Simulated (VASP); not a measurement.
Consider the following.

```
As
1.0
    5.07879    -1.79688     0.48184
    5.07879     1.79688     0.48184
    4.16090     0.00000     3.45571
As
2
Direct
  0.21230   0.21230   0.21230
  0.78770   0.78770   0.78770
```

Level of theory: r2SCAN meta-GGA, VASP's PBE PAW potentials (set 64) (plane waves; VASP). Settings: 400 eV cut-off, 10×10×10 Γ-centred mesh, tetrahedra with Blöchl corrections, potentials As.

Question: The job: As (a7), 2 atoms, r2SCAN, static run, 400 eV, 10×10×10 Γ-centred mesh. Roughly how much core time does it take on a busy server core?

Answer: About 3 core-minutes (one run on a shared machine, a rough figure). It had 116 irreducible k-points, 9 bands, up to 1036 plane waves and 21 electronic steps.

The crystal is As, started in the a7 structure of grey arsenic. It was relaxed first, which changed the volume by +30 %: the layers drifted far apart, so this cell is not that of real grey arsenic, whose layers lie much closer.
